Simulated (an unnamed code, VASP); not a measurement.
# ZnIn2Ga2O7 (glassy ZnIn2Ga2O7): VASP beside the unnamed code, part 2 of 2

Aim: how closely do two programs agree when they are given the same cell, functional and k mesh? Of the first pair: The structure shown is the start of the unnamed-code relaxation below; VASP solves that cell, so the two are compared at the walk's first step.

VASP 6.6.1 and the unnamed code.

So far. Step 3 (VASP: single point, LDA, start cell, pair 1): The run ends at a pressure of 1.00 GPa, with forces up to 0.39 eV/Å.

## 6. VASP: single point, LDA, relaxed atoms in a fixed cell, pair 2

Level of this step: LDA; plane waves and PAW (Ga_d, In_d, O, Zn) (VASP).

The same cell, functional (in two slightly different forms), mesh and smearing now go to VASP, with its own data sets.

Input file INCAR:

```
SYSTEM = ZnIn2Ga2O7
PREC = Accurate
ENCUT = 600
EDIFF = 1E-06
NELM = 120
ISMEAR = -1
SIGMA = 0.05
LREAL = Auto
ALGO = Normal
GGA = PW92
NBANDS = 922
LORBIT = 11
LWAVE = .FALSE.
LCHARG = .FALSE.
ISIF = 2
LASPH = .TRUE.
GGA_COMPAT = .FALSE.
EFERMI = MIDGAP
```

Input file POSCAR:

```
ZnIn2Ga2O7
1.0
   12.6342300000      0.1820100000     -0.0784200000
    0.1852500000     12.9589000000     -0.1085800000
   -0.0795100000     -0.1093600000     12.9198600000
Ga In O Zn
30 30 105 15
Direct
    0.2654900000      0.6304100000      0.7783000000
    0.4729800000      0.0774400000      0.8848100000
    0.2999300000      0.8746000000      0.1607000000
    0.0459500000      0.9952900000      0.9057300000
    0.8491400000      0.2468500000      0.0894000000
    0.3555300000      0.6740300000      0.0048200000
    0.4955500000      0.8914300000      0.0271900000
    0.0629600000      0.8027400000      0.7345800000
    0.6610900000      0.1173300000      0.6901200000
    0.7244700000      0.9103300000      0.5052900000
    0.3204200000      0.9179500000      0.4005800000
    0.9109500000      0.0642000000      0.2400800000
    0.1095800000      0.1142000000      0.3447700000
    0.5207100000      0.0149500000      0.4601400000
    0.2606700000      0.0518500000      0.9863100000
    0.2739700000      0.2524700000      0.1829800000
    0.5124900000      0.9230000000      0.6645800000
    0.7057500000      0.0177600000      0.3211900000
    0.9096300000      0.8296300000      0.3252800000
    0.9600200000      0.6808000000      0.1432600000
    0.8005000000      0.1186100000      0.8836400000
    0.6911100000      0.7508300000      0.6989100000
    0.1414200000      0.7780600000      0.9791000000
    0.7310800000      0.6817000000      0.3287600000
    0.6075700000      0.6832100000      0.1018000000
    0.0423500000      0.2104800000      0.8710600000
    0.5103400000      0.7725100000      0.4746700000
    0.5360000000      0.8750800000      0.2697700000
    0.9106100000      0.4062000000      0.9201800000
    0.9198900000      0.3021500000      0.3337700000
[... 144 atom lines left out ...]
    0.0446800000      0.5988300000      0.9085200000
    0.1884900000      0.6298900000      0.1601800000
    0.8168900000      0.6174100000      0.9756700000
    0.5810700000      0.5761300000      0.8788700000
    0.6083000000      0.3928800000      0.6767700000
    0.8422100000      0.9270600000      0.7363900000
```

Input file KPOINTS:

```
Automatic mesh
0
Gamma
1 1 1
0 0 0
```

PAW data sets: Ga_d, In_d, O and Zn (LDA family, release 64).

Launch:

```
$ export OMP_NUM_THREADS=3
$ mpirun -np 1 vasp_gam
```

Output:

```text
[banner, memory and clock lines left out]
running    1 mpi-ranks, on    1 nodes
[...]
Offloading initialized ...    1 GPUs detected
[...]
[... a notice as in an earlier step ...]

 LDA part: xc-table for (Slater(with rela. corr.)+PW92), standard interpolation
 POSCAR, INCAR and KPOINTS ok, starting setup
[...]
entering main loop
       N       E                     dE             d eps       ncg     rms          rms(c)
DAV:   1     0.465767211277E+05    0.46577E+05   -0.65360E+05  1844   0.353E+03
DAV:   2     0.119604965836E+05   -0.34616E+05   -0.32847E+05  1844   0.109E+03
DAV:   3     0.105019196798E+04   -0.10910E+05   -0.10365E+05  2116   0.438E+02
DAV:   4    -0.104954707097E+04   -0.20997E+04   -0.20127E+04  2168   0.195E+02
[...]
DAV:  21    -0.112425517538E+04   -0.75476E-05   -0.19667E-04  2728   0.335E-02    0.260E-02
DAV:  22    -0.112425517649E+04   -0.11148E-05   -0.31815E-05  2280   0.150E-02    0.204E-02
DAV:  23    -0.112425517694E+04   -0.44754E-06   -0.90398E-06  1832   0.616E-03
   1 F= -.11242552E+04 E0= -.11242551E+04  d E =-.566463E-04
```

Hardware: 1 × NVIDIA H100 80GB HBM3 (shared with other runs) with 1 MPI rank × 3 threads of AMD EPYC 7R13 (Zen 3), shared host.

Parts of OUTCAR (step 6):

```text
  Total        9.6149711     10.3425117     10.6476120    -10.5264373     -0.6809143      0.3436024
  in kB        7.2848404      7.8360659      8.0672269     -7.9754182     -0.5158988      0.2603324
  external PRESSURE =       7.7293778 kB  Pullay stress =       0.0000000 kB

  FREE ENERGIE OF THE ION-ELECTRON SYSTEM (eV)
  ---------------------------------------------------
  free  energy   TOTEN  =     -1124.2551769379 eV

  energy  without entropy=    -1124.2551202916  energy(sigma->0) =    -1124.25514861

[... 1 part as in an earlier step ...]

[... 2 further parts left out ...]
[key lines of the parts left out:]
E-fermi :   4.6872
```

The run ends at a pressure of 0.77 GPa, with forces up to 0.13 eV/Å.

## 7. Side by side

What differs besides the data sets and the points named for the pairs above, as far as they apply: the cutoff is 420 eV in the unnamed code and 600 eV in VASP (PREC = Accurate, projectors in real space). Total energies have different zeros and are not compared.

Compared:

```
              quantity  unnamed  VASP  difference
        pressure (GPa)    0.02   0.77       -0.75
gap on the k mesh (eV)   1.099  1.104      -0.004
```

Forces on 7 of the 180 atoms, those with the largest forces and the largest differences (eV/Å; atoms numbered as in POSCAR):

```
atom        unnamed x, y, z            VASP x, y, z
 O72   0.014, 0.017, -0.028    0.033, 0.080, -0.070
O109   0.001, -0.014, 0.001  -0.079, -0.049, -0.032
O110   0.017, 0.003, -0.009   -0.068, -0.016, 0.064
O112  -0.009, 0.003, -0.011     0.086, 0.050, 0.009
O143   0.014, 0.029, -0.005    0.040, 0.114, -0.049
O147    0.000, 0.014, 0.003   0.076, -0.058, -0.006
O163   0.000, 0.021, -0.008   -0.014, 0.088, -0.065
```

The forces differ by 28 meV/Å r.m.s., which is 93.6 % of the r.m.s. force of 0.030 eV/Å (both taken over all components). A gap on the mesh is an upper bound, since the band edges may lie between its points. VASP's last cycles still show a density residual of 2e-03, so its state may not be settled.

## 8. Results

```json
{
  "r.m.s. force difference (single point, LDA, start cell, pair 1)": "29 meV/Å",
  "r.m.s. force difference (single point, LDA, relaxed atoms in a fixed cell, pair 2)": "28 meV/Å",
  "difference in pressure (single point, LDA, relaxed atoms in a fixed cell, pair 2)": "-0.75 GPa"
}
```

**Reading.** The r.m.s. force difference is 29 meV/Å (single point, LDA, start cell, pair 1), beyond the 12 meV/Å picked in this series as the mark of a large difference. What causes the difference of the single point, LDA, start cell, pair 1 pair stays open here. What causes the difference of the single point, LDA, relaxed atoms in a fixed cell, pair 2 pair stays open here. Such differences can come from data sets, numerical settings and the points named under the comparisons, not from the functional's error against experiment.

[Lines on the potential files, build, host, timing and source positions are cut from VASP's logs without a mark.]

[Logs are printed without paths, hosts, clocks, repeated set-up lines and the standing remarks that a program may print on its own settings, such as how far it seeks lower states.]

[Hosts, paths, dates, database ids (printed as entryN), source tags and the programs' standing remarks are cut or masked in the printed files.]

[VASP runs that did not converge can be left out without a line of their own.]
